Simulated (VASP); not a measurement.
# XPS shifts in Mg3W7, part 2 of 4

Which atoms of Mg3W7 bind their core electrons more tightly, and does the hole change the order?

VASP 6.6.1, plane waves and PAW; the level of theory is named at each step.

So far: The structure; Relaxation.

## Step 2: Relaxation (continued)

Level of this step: PBE; plane waves and PAW (Mg, W) (VASP).

The steps of the relaxation:

| step | energy less that of the first step (eV) | largest force (eV/Å) |
| --- | --- | --- |
| 1 | 0.0000 | 3.5562 |
| 2 | -1.3989 | 1.0895 |
| 3 | -1.4858 | 0.6413 |
| 4 | -1.6619 | 0.3629 |
| 5 | -1.7029 | 0.3184 |
| 6 | -1.7441 | 0.2465 |
| 7 | -1.7477 | 0.3375 |
| 8 | -1.7702 | 0.1154 |
| 9 | -1.7751 | 0.0353 |

The atoms that moved most (Å):

| atom | dx | dy | dz | length |
| --- | --- | --- | --- | --- |
| W20 | 0.000 | 0.000 | 0.255 | 0.255 |
| W7 | 0.000 | 0.000 | -0.255 | 0.255 |
| Mg2 | 0.000 | 0.000 | 0.212 | 0.212 |
| Mg3 | 0.000 | 0.000 | 0.212 | 0.212 |
| Mg5 | 0.000 | 0.000 | -0.212 | 0.212 |
| Mg6 | 0.000 | 0.000 | -0.212 | 0.212 |
| Mg1 | 0.000 | 0.000 | 0.161 | 0.161 |
| Mg4 | 0.000 | 0.000 | -0.161 | 0.161 |

The relaxed structure:

```xyz
20
Lattice="6.3400 0.0000 0.0000 0.0000 6.3400 0.0000 0.0000 0.0000 20.3400" Properties=species:S:1:pos:R:3
Mg    0.0000    0.0000   13.5012
Mg    3.1700    0.0000   13.5515
Mg    0.0000    3.1700   13.5515
Mg    0.0000    0.0000    6.8388
Mg    3.1700    0.0000    6.7885
Mg    0.0000    3.1700    6.7885
W     3.1700    3.1700   13.0847
W     1.5938    1.5938   11.7282
W     4.7462    1.5938   11.7282
W     1.5938    4.7462   11.7282
W     4.7462    4.7462   11.7282
W     0.0000    0.0000   10.1700
W     3.1700    0.0000   10.1700
W     0.0000    3.1700   10.1700
W     3.1700    3.1700   10.1700
W     1.5938    1.5938    8.6118
W     4.7462    1.5938    8.6118
W     1.5938    4.7462    8.6118
W     4.7462    4.7462    8.6118
W     3.1700    3.1700    7.2553
```

This step gave:

```
free energy (TOTEN)     : -180.1562 eV
energy at zero smearing : -180.1327 eV
Fermi energy            : 0.6991 eV
```

The forces on the free atoms are under 0.05 eV/Å.

## Step 3: Initial state

The cell without a hole gives, with ICORELEVEL = 1, the Kohn-Sham core levels of the initial state.

The input, INCAR:

```
SYSTEM = Mg3W7
PREC = Normal
ENCUT = 330
EDIFF = 1E-05
NELM = 120
ISMEAR = 0
SIGMA = 0.1
LREAL = Auto
ALGO = Fast
GGA = PE
NBANDS = 68
LASPH = .TRUE.
LORBIT = 11
LWAVE = .FALSE.
LCHARG = .FALSE.
NCORE = 8
ICORELEVEL = 1
ISIF = 0
LVHAR = .TRUE.
```

The input, POSCAR:

```
Mg3W7
1.0
    6.3400000000      0.0000000000      0.0000000000
    0.0000000000      6.3400000000      0.0000000000
    0.0000000000      0.0000000000     20.3400000000
Mg W
6 14
Direct
    0.0000000000      0.0000000000      0.6637743915
    0.5000000000      0.0000000000      0.6662510942
    0.0000000000      0.5000000000      0.6662510942
    0.0000000000      0.0000000000      0.3362256085
    0.5000000000      0.0000000000      0.3337489058
    0.0000000000      0.5000000000      0.3337489058
    0.5000000000      0.5000000000      0.6432997248
    0.2513891473      0.2513891473      0.5766072295
    0.7486108527      0.2513891473      0.5766072295
    0.2513891473      0.7486108527      0.5766072295
    0.7486108527      0.7486108527      0.5766072295
    0.0000000000      0.0000000000      0.5000000000
    0.5000000000      0.0000000000      0.5000000000
    0.0000000000      0.5000000000      0.5000000000
    0.5000000000      0.5000000000      0.5000000000
    0.2513891473      0.2513891473      0.4233927705
    0.7486108527      0.2513891473      0.4233927705
    0.2513891473      0.7486108527      0.4233927705
    0.7486108527      0.7486108527      0.4233927705
    0.5000000000      0.5000000000      0.3567002752
```

The input, KPOINTS:

```
Automatic mesh
0
Gamma
3 3 1
0 0 0
```

PAW data sets: Mg and W (PBE family, release 64).

Command:

```bash
> mpirun -np 8 vasp_std
```

The log of the run:

```text
[banner, memory and clock lines left out]
running    8 mpi-ranks, on    1 nodes
 distrk:  each k-point on    8 cores,    1 groups
 distr:  one band on    8 cores,    1 groups

 POSCAR found type information on POSCAR MgW
 POSCAR found :  2 types and      20 ions
 [... a notice as in an earlier step ...]

 LDA part: xc-table for (Slater+PW92), standard interpolation
 POSCAR, INCAR and KPOINTS ok, starting setup
 FFT: planning ... GRIDC
 FFT: planning ... GRID_SOFT
 FFT: planning ... GRID
 WAVECAR not read
 entering main loop
       N       E                     dE             d eps       ncg     rms          rms(c)
DAV:   1     0.350488383369E+03    0.35049E+03   -0.26157E+04   408   0.765E+02
DAV:   2    -0.130381855071E+03   -0.48087E+03   -0.44346E+03   584   0.182E+02
DAV:   3    -0.190628577492E+03   -0.60247E+02   -0.57253E+02   504   0.645E+01
DAV:   4    -0.194607735639E+03   -0.39792E+01   -0.39119E+01   592   0.161E+01
DAV:   5    -0.194801217089E+03   -0.19348E+00   -0.19248E+00   688   0.359E+00    0.712E+01
RMM:   6    -0.184487871426E+03    0.10313E+02   -0.25241E+01   482   0.112E+01    0.326E+01
RMM:   7    -0.184293108906E+03    0.19476E+00   -0.24329E+01   494   0.133E+01    0.140E+01
RMM:   8    -0.179813864485E+03    0.44792E+01   -0.92520E+00   469   0.934E+00    0.470E+00
RMM:   9    -0.180189038977E+03   -0.37517E+00   -0.46995E+00   581   0.454E+00    0.232E+00
RMM:  10    -0.180184725948E+03    0.43130E-02   -0.55265E-01   602   0.179E+00    0.200E+00
RMM:  11    -0.180156609306E+03    0.28117E-01   -0.14119E-01   548   0.853E-01    0.184E+00
RMM:  12    -0.180155699677E+03    0.90963E-03   -0.58098E-02   534   0.609E-01    0.955E-01
RMM:  13    -0.180156376455E+03   -0.67678E-03   -0.17253E-02   557   0.328E-01    0.664E-01
RMM:  14    -0.180155984366E+03    0.39209E-03   -0.46582E-03   612   0.152E-01    0.589E-01
RMM:  15    -0.180155901412E+03    0.82955E-04   -0.43534E-03   560   0.139E-01    0.265E-01
RMM:  16    -0.180155919651E+03   -0.18239E-04   -0.24096E-03   603   0.958E-02    0.106E-01
RMM:  17    -0.180155712902E+03    0.20675E-03   -0.30851E-04   553   0.451E-02    0.798E-02
RMM:  18    -0.180155753826E+03   -0.40924E-04   -0.16170E-03   614   0.757E-02    0.105E-01
RMM:  19    -0.180155471593E+03    0.28223E-03   -0.27156E-04   505   0.455E-02    0.264E-02
RMM:  20    -0.180155607321E+03   -0.13573E-03   -0.16065E-04   538   0.255E-02    0.301E-02
RMM:  21    -0.180155788162E+03   -0.18084E-03   -0.10688E-04   482   0.217E-02    0.251E-02
RMM:  22    -0.180155973622E+03   -0.18546E-03   -0.25709E-05   377   0.150E-02    0.109E-02
RMM:  23    -0.180156113957E+03   -0.14033E-03   -0.17537E-05   358   0.978E-03    0.712E-03
RMM:  24    -0.180156160354E+03   -0.46397E-04   -0.64854E-06   322   0.704E-03    0.658E-03
RMM:  25    -0.180156168266E+03   -0.79122E-05   -0.20484E-06   253   0.422E-03
   1 F= -.18015617E+03 E0= -.18013272E+03  d E =-.468895E-01
```

It took 26 s on 8 MPI ranks of AMD EPYC 7R13 (Zen 3), shared host; peak memory 0.86 GiB.

From OUTCAR (step 3):

```text
The static configuration has the point symmetry D_4h.

 Found      3 irreducible k-points:

   NELECT =      96.0000    total number of electrons

 the core state eigenenergies are
   1-  1s  -1254.3077  2s    -74.8078  2p    -41.5592
   2-  1s  -1254.3013  2s    -74.7665  2p    -41.5187
   3-  1s  -1254.3013  2s    -74.7665  2p    -41.5187
   4-  1s  -1254.3077  2s    -74.8078  2p    -41.5592
   5-  1s  -1254.3013  2s    -74.7665  2p    -41.5187
   6-  1s  -1254.3013  2s    -74.7665  2p    -41.5187
   7-  1s -69461.9996  2s -11982.7659  2p -10476.3601  3s  -2755.4956  3p  -2309.6078
       3d  -1797.5628  4s   -563.9892  4p   -417.7746  4d   -232.6525  4f    -27.5442
       5s    -73.2097  5p    -37.4094
   8-  1s -69462.0912  2s -11982.8719  2p -10476.4656  3s  -2755.5853  3p  -2309.6973
       3d  -1797.6561  4s   -564.0513  4p   -417.8339  4d   -232.7092  4f    -27.5904
       5s    -73.2025  5p    -37.3666
   9-  1s -69462.0912  2s -11982.8719  2p -10476.4656  3s  -2755.5853  3p  -2309.6973
       3d  -1797.6561  4s   -564.0513  4p   -417.8339  4d   -232.7092  4f    -27.5904
       5s    -73.2025  5p    -37.3666
  10-  1s -69462.0912  2s -11982.8719  2p -10476.4656  3s  -2755.5853  3p  -2309.6973
       3d  -1797.6561  4s   -564.0513  4p   -417.8339  4d   -232.7092  4f    -27.5904
       5s    -73.2025  5p    -37.3666
  11-  1s -69462.0912  2s -11982.8719  2p -10476.4656  3s  -2755.5853  3p  -2309.6973
       3d  -1797.6561  4s   -564.0513  4p   -417.8339  4d   -232.7092  4f    -27.5904
       5s    -73.2025  5p    -37.3666
  12-  1s -69462.1608  2s -11982.9526  2p -10476.5458  3s  -2755.6664  3p  -2309.7784
       3d  -1797.7378  4s   -564.1335  4p   -417.9163  4d   -232.7924  4f    -27.6745
       5s    -73.2892  5p    -37.4555
  13-  1s -69461.9095  2s -11982.7139  2p -10476.3058  3s  -2755.4407  3p  -2309.5527
       3d  -1797.5107  4s   -563.9272  4p   -417.7121  4d   -232.5907  4f    -27.4809
       5s    -73.1326  5p    -37.3176
  14-  1s -69461.9095  2s -11982.7139  2p -10476.3058  3s  -2755.4407  3p  -2309.5527
       3d  -1797.5107  4s   -563.9272  4p   -417.7121  4d   -232.5907  4f    -27.4809
       5s    -73.1326  5p    -37.3176
  15-  1s -69461.9678  2s -11982.7816  2p -10476.3725  3s  -2755.5181  3p  -2309.6301
       3d  -1797.5872  4s   -564.0190  4p   -417.8053  4d   -232.6858  4f    -27.5820
       5s    -73.2616  5p    -37.4613
  16-  1s -69462.0912  2s -11982.8719  2p -10476.4656  3s  -2755.5853  3p  -2309.6973
       3d  -1797.6561  4s   -564.0513  4p   -417.8339  4d   -232.7092  4f    -27.5904
       5s    -73.2025  5p    -37.3666
  17-  1s -69462.0912  2s -11982.8719  2p -10476.4656  3s  -2755.5853  3p  -2309.6973
       3d  -1797.6561  4s   -564.0513  4p   -417.8339  4d   -232.7092  4f    -27.5904
       5s    -73.2025  5p    -37.3666
[...]
3d  -1797.5628  4s   -563.9892  4p   -417.7746  4d   -232.6525  4f    -27.5442
       5s    -73.2097  5p    -37.4094

 E-fermi :   0.7001

 k-point     1 :       0.0000    0.0000    0.0000
  band No.  band energies     occupation
    ...
     40      -0.0879      2.00000
     41      -0.0879      2.00000
     42       0.2678      2.00000
     43       0.2678      2.00000
     44       0.6261      1.70479
     45       0.7516      0.46659
     46       0.7516      0.46659
     47       0.9081      0.00327
     48       0.9081      0.00327
     49       0.9572      0.00028
    ...

 k-point     2 :       0.3333    0.0000    0.0000
  band No.  band energies     occupation
    ...
     44       0.0777      2.00000
     45       0.1449      2.00000
     46       0.1771      2.00000
     47       0.2726      2.00000
     48       0.5929      1.87056
     49       0.9969      0.00003
     50       1.0131      0.00001
     51       1.0828      0.00000
     52       1.1841      0.00000
     53       1.3143      0.00000
    ...

 POSITION                                       TOTAL-FORCE (eV/Angst)
 -----------------------------------------------------------------------------------
      0.00000      0.00000     13.50117        -0.000000     -0.000000      0.035591
      3.17000      0.00000     13.55155        -0.000000     -0.000000     -0.000554
      0.00000      3.17000     13.55155        -0.000000      0.000000     -0.000554
      0.00000      0.00000      6.83883        -0.000000     -0.000000     -0.035591
      3.17000      0.00000      6.78845        -0.000000     -0.000000      0.000554
      0.00000      3.17000      6.78845        -0.000000     -0.000000      0.000554
      3.17000      3.17000     13.08472        -0.000000      0.000000     -0.026581
      1.59381      1.59381     11.72819         0.021253      0.021253     -0.014873
      4.74619      1.59381     11.72819        -0.021253      0.021253     -0.014873
      1.59381      4.74619     11.72819         0.021253     -0.021253     -0.014873
      4.74619      4.74619     11.72819        -0.021253     -0.021253     -0.014873
      0.00000      0.00000     10.17000        -0.000000     -0.000000      0.000000
      3.17000      0.00000     10.17000        -0.000000     -0.000000      0.000000
      0.00000      3.17000     10.17000        -0.000000     -0.000000      0.000000
      3.17000      3.17000     10.17000        -0.000000     -0.000000      0.000000
      1.59381      1.59381      8.61181         0.021253      0.021253      0.014873
      4.74619      1.59381      8.61181        -0.021253      0.021253      0.014873
      1.59381      4.74619      8.61181         0.021253     -0.021253      0.014873
      4.74619      4.74619      8.61181        -0.021253     -0.021253      0.014873
      3.17000      3.17000      7.25528        -0.000000      0.000000      0.026581
 -----------------------------------------------------------------------------------
    total drift:                                0.000000      0.000000     -0.000000

  FREE ENERGIE OF THE ION-ELECTRON SYSTEM (eV)
  ---------------------------------------------------
  free  energy   TOTEN  =      -180.1561682658 eV

  energy  without entropy=     -180.1092787807  energy(sigma->0) =     -180.13272352

 total charge
# of ion       s       p       d       tot
------------------------------------------
    1        0.213   0.146   0.022   0.382
    2        0.211   0.142   0.021   0.373
    3        0.211   0.142   0.021   0.373
    4        0.213   0.146   0.022   0.382
    5        0.211   0.142   0.021   0.373
    6        0.211   0.142   0.021   0.373
    7        0.725   0.457   4.183   5.366
    8        0.654   0.608   4.155   5.417
    9        0.654   0.608   4.155   5.417
   10        0.654   0.608   4.155   5.417
   11        0.654   0.608   4.155   5.417
   12        0.686   0.643   4.192   5.521
   13        0.692   0.687   4.231   5.610
   14        0.692   0.687   4.231   5.610
   15        0.685   0.732   4.271   5.687
   16        0.654   0.608   4.155   5.417
   17        0.654   0.608   4.155   5.417
   18        0.654   0.608   4.155   5.417
   19        0.654   0.608   4.155   5.417
   20        0.725   0.457   4.183   5.366
--------------------------------------------------
tot         10.707   9.390  58.657  78.755

[... 7 parts as in an earlier step ...]

[... 2 further parts left out ...]
```

These are scalar-relativistic Kohn-Sham levels of the ground state, with no core hole, so they are not binding energies.

Numbers from this step:

- Fermi energy: 0.7001 eV

The two shallowest core shells; atoms whose shallowest level rounds to another's at 0.01 eV are left out. Core levels, by row:

| atom | shell | level below the Fermi level (eV) |
| --- | --- | --- |
| Mg1 | 2s | 75.51 |
| Mg1 | 2p | 42.26 |
| Mg2 | 2s | 75.47 |
| Mg2 | 2p | 42.22 |
| W7 | 5p | 38.11 |
| W7 | 4f | 28.24 |
| W8 | 5p | 38.07 |
| W8 | 4f | 28.29 |
| W12 | 5p | 38.16 |
| W12 | 4f | 28.37 |
| W13 | 5p | 38.02 |
| W13 | 4f | 28.18 |
| W15 | 5p | 38.16 |
| W15 | 4f | 28.28 |

(Part 2 of 4 ends here.)

[Lines on the potential files, build, host, timing and source positions are cut from VASP's logs without a mark.]

[Logs are printed without paths, hosts, clocks, repeated set-up lines and the standing remarks that a program may print on its own settings, such as how far it seeks lower states.]

[Hosts, paths, dates, database ids (printed as entryN), source tags and the programs' standing remarks are cut or masked in the printed files.]
